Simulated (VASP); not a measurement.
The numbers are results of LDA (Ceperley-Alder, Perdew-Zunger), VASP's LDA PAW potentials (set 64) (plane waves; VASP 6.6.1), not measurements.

VASP input:

### KPOINTS
```
Automatic mesh
0
Gamma
12 12 9
0 0 0
```

### INCAR
```
# general
SYSTEM =NbIr
PREC   =Accurate
ENCUT  =400   # plane-wave cut-off (eV)
LREAL  =.False.   # projection in real space or not
LASPH  =.True.

# electronic loop
EDIFF  =1E-6   # SCF stop (eV)
NELM   =100
ALGO   =Normal
LMAXMIX=6   # l cut-off of mixed one-centre charges

# smearing
ISMEAR =1
SIGMA  =0.1   # width (eV)

# ions
IBRION =2
NSW    =60
ISIF   =3
EDIFFG =-0.01   # ionic stop

# output
LWAVE  =.False.
LCHARG =.False.
```

POSCAR:
```
NbIr
1
    2.8279665347    -0.0000000000    -0.0000000000
   -0.0000000000     2.8279665347     0.0000000000
   -0.0000000000     0.0000000000     3.8306916979
Nb Ir
1 1
Direct
  0.5000000000   0.5000000000   0.5000000000
  0.0000000000   0.0000000000   0.0000000000
```

POTCAR, in this order: Nb_sv Ir (LDA.64 set). Program: vasp_std.

What VASP printed:

OSZICAR:
```
       N       E                     dE             d eps       ncg     rms          rms(c)
DAV:   1     0.198877791888E+03    0.19888E+03   -0.10376E+04  4336   0.124E+03
DAV:   2    -0.108022098604E+02   -0.20968E+03   -0.20479E+03  4942   0.483E+02
DAV:   3    -0.233908943419E+02   -0.12589E+02   -0.12348E+02  7838   0.943E+01
DAV:   4    -0.238052261287E+02   -0.41433E+00   -0.41343E+00  5041   0.151E+01
DAV:   5    -0.238316450029E+02   -0.26419E-01   -0.26408E-01  7664   0.356E+00    0.144E+01
DAV:   6    -0.228638155023E+02    0.96783E+00   -0.20027E+00  5533   0.164E+01    0.446E+00
DAV:   7    -0.227408373146E+02    0.12298E+00   -0.12124E+00  7381   0.103E+01    0.238E+00
DAV:   8    -0.226770381127E+02    0.63799E-01   -0.28493E-01  6490   0.505E+00    0.102E+00
DAV:   9    -0.226735167107E+02    0.35214E-02   -0.10245E-02  5018   0.115E+00    0.462E-01
DAV:  10    -0.226725893981E+02    0.92731E-03   -0.31882E-03  6456   0.629E-01    0.365E-02
DAV:  11    -0.226725945120E+02   -0.51139E-05   -0.18185E-04  6612   0.123E-01    0.158E-02
DAV:  12    -0.226725968413E+02   -0.23293E-05   -0.98688E-06  6411   0.429E-02    0.556E-03
DAV:  13    -0.226725968165E+02    0.24865E-07   -0.59182E-07  3007   0.764E-03
   1 F= -.22672597E+02 E0= -.22672675E+02  d E =-.226726E+02
       N       E                     dE             d eps       ncg     rms          rms(c)
DAV:   1    -0.226746169672E+02   -0.20201E-02   -0.13435E-01  4921   0.405E+00    0.279E-01
DAV:   2    -0.226733436711E+02    0.12733E-02   -0.45832E-03  4922   0.807E-01    0.138E-01
DAV:   3    -0.226729093369E+02    0.43433E-03   -0.17597E-03  6640   0.438E-01    0.619E-02
DAV:   4    -0.226728650274E+02    0.44310E-04   -0.31660E-04  7197   0.174E-01    0.316E-02
DAV:   5    -0.226728644934E+02    0.53398E-06   -0.26698E-05  6575   0.521E-02    0.125E-02
DAV:   6    -0.226728648185E+02   -0.32512E-06   -0.49685E-06  5098   0.199E-02
   2 F= -.22672865E+02 E0= -.22672862E+02  d E =-.268002E-03
       N       E                     dE             d eps       ncg     rms          rms(c)
DAV:   1    -0.226729535969E+02   -0.89104E-04   -0.54019E-03  4921   0.814E-01    0.567E-02
DAV:   2    -0.226729012026E+02    0.52394E-04   -0.18987E-04  4966   0.163E-01    0.283E-02
DAV:   3    -0.226728839495E+02    0.17253E-04   -0.75118E-05  6586   0.902E-02    0.135E-02
DAV:   4    -0.226728813344E+02    0.26151E-05   -0.15857E-05  6558   0.393E-02    0.604E-03
DAV:   5    -0.226728813003E+02    0.34094E-07   -0.10338E-06  2424   0.113E-02
   3 F= -.22672881E+02 E0= -.22672893E+02  d E =-.284484E-03
       N       E                     dE             d eps       ncg     rms          rms(c)
DAV:   1    -0.226747398868E+02   -0.18586E-02   -0.96850E-02  4319   0.441E+00    0.393E-01
DAV:   2    -0.226733684528E+02    0.13714E-02   -0.99964E-03  5778   0.129E+00    0.178E-01
DAV:   3    -0.226728978367E+02    0.47062E-03   -0.32032E-03  7465   0.601E-01    0.947E-02
DAV:   4    -0.226726908805E+02    0.20696E-03   -0.12445E-03  7258   0.346E-01    0.587E-02
DAV:   5    -0.226727077338E+02   -0.16853E-04   -0.45501E-05  5778   0.739E-02    0.284E-02
DAV:   6    -0.226727249668E+02   -0.17233E-04   -0.72496E-05  7525   0.498E-02    0.130E-02
DAV:   7    -0.226727251296E+02   -0.16286E-06   -0.17006E-06  3510   0.138E-02
   4 F= -.22672725E+02 E0= -.22672702E+02  d E =0.156171E-03
       N       E                     dE             d eps       ncg     rms          rms(c)
DAV:   1    -0.226739337086E+02   -0.12087E-02   -0.48982E-02  4312   0.314E+00    0.275E-01
DAV:   2    -0.226732404760E+02    0.69323E-03   -0.50722E-03  5804   0.919E-01    0.128E-01
DAV:   3    -0.226730031573E+02    0.23732E-03   -0.16232E-03  7497   0.427E-01    0.675E-02
DAV:   4    -0.226728980417E+02    0.10512E-03   -0.63789E-04  7272   0.248E-01    0.418E-02
DAV:   5    -0.226729063603E+02   -0.83185E-05   -0.23890E-05  5855   0.542E-02    0.200E-02
DAV:   6    -0.226729150879E+02   -0.87276E-05   -0.35171E-05  7463   0.352E-02    0.920E-03
DAV:   7    -0.226729151984E+02   -0.11054E-06   -0.82661E-07  2733   0.993E-03
   5 F= -.22672915E+02 E0= -.22672916E+02  d E =-.338981E-04
```

File OUTCAR:
```
------------------------ aborting loop because EDIFF is reached ----------------------------------------
  FORCE on cell =-STRESS in cart. coord.  units (eV):
  Direction    XX          YY          ZZ          XY          YZ          ZX
  --------------------------------------------------------------------------------------
  Total        0.0020160      0.0020160      0.0061126      0.0000000      0.0000000      0.0000000
  in kB        0.1054221      0.1054221      0.3196372      0.0000000      0.0000000      0.0000000
  external PRESSURE =       0.1768271 kB  Pullay stress =       0.0000000 kB
  volume of cell :       30.64
      direct lattice vectors                 reciprocal lattice vectors
     2.823723145  0.000000000  0.000000000     0.354142368 -0.000000000  0.000000000
     0.000000000  2.823723145  0.000000000     0.000000000  0.354142368 -0.000000000
    -0.000000000  0.000000000  3.842691606     0.000000000 -0.000000000  0.260234258
  FREE ENERGIE OF THE ION-ELECTRON SYSTEM (eV)
  ---------------------------------------------------
  free  energy   TOTEN  =       -22.6729151984 eV

  energy  without entropy=      -22.6729170862  energy(sigma->0) =      -22.67291583

 reached required accuracy - stopping structural energy minimisation
```
(Selected blocks of OUTCAR.)

CONTCAR:
```
NbIr
   1.00000000000000
     2.8237231454644030    0.0000000000000000    0.0000000000000000
     0.0000000000000000    2.8237231454644030    0.0000000000000000
    -0.0000000000000000    0.0000000000000000    3.8426916061458023
  Nb              Ir
     1     1
Direct
     0.5000000000000000    0.5000000000000000    0.5000000000000000
     0.0000000000000000    0.0000000000000000    0.0000000000000000
```

The structure comes from a computed database's NbIr entry (P4/mmm); how it stands against other phases isn't given here. This run relaxes it. Symmetry was kept, so distortions that lower it aren't found. The start is the result of an earlier pass.
